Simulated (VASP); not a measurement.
Ni2YbP2 (space group I4/mmm): computed properties

These are PBEsol GGA, VASP's PBE PAW potentials (set 64) (plane waves; VASP) values and carry that method's errors.

* **space group**: I4/mmm (139)
* **cell**: a = b = 3.8364 Å, c = 9.1132 Å, α = β = γ = 90.00°
* **volume per atom**: 13.41 Å³/atom
* **band gap (over mesh and band path)**: none (metal, semimetal or under 0.01 eV)
* **band gap with spin-orbit coupling**: none (metallic)
* **density**: 8.73 g/cm³

```xyz
5
Lattice="-1.9182 1.9182 4.5566 1.9182 -1.9182 4.5566 1.9182 1.9182 -4.5566" Properties=species:S:1:pos:R:3 pbc="T T T"
Yb     0.0000     0.0000     0.0000
Ni     1.9182     0.0000     2.2783
Ni     0.0000     1.9182     2.2783
P      0.0000     0.0000     3.4388
P      0.0000     0.0000     5.6743
```

Yb is held divalent, with a full 4f shell frozen in the core of its potential. Trivalent or mixed-valent Yb, which would change the volume and could carry a 4f moment, and 4f states near the Fermi level are therefore left out.

The structure comes from a computed database's Ni2YbP2 entry (I4/mmm); how it stands against other phases isn't given here. It was relaxed first. Symmetry was kept, so distortions that lower it aren't found. The run is not spin-polarised, so no magnetic state was tried.
